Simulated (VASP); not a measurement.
Method: PBE GGA, VASP's PBE PAW potentials (set 64) (plane waves; VASP). Each cell was relaxed at this level.

Which of these has an unstable (imaginary) mode at Γ?
(A) HfC, Fm-3m (225)
(B) MgF2, P4_2/mnm (136)
(C) KTaO3, Pm-3m (221)
(D) NaCl, Fm-3m (225)

C, KTaO3, Pm-3m (221). Its optical Γ-point modes are 69i (×3), 179 (×3), 263 (×3), 505 (×3) cm⁻¹.
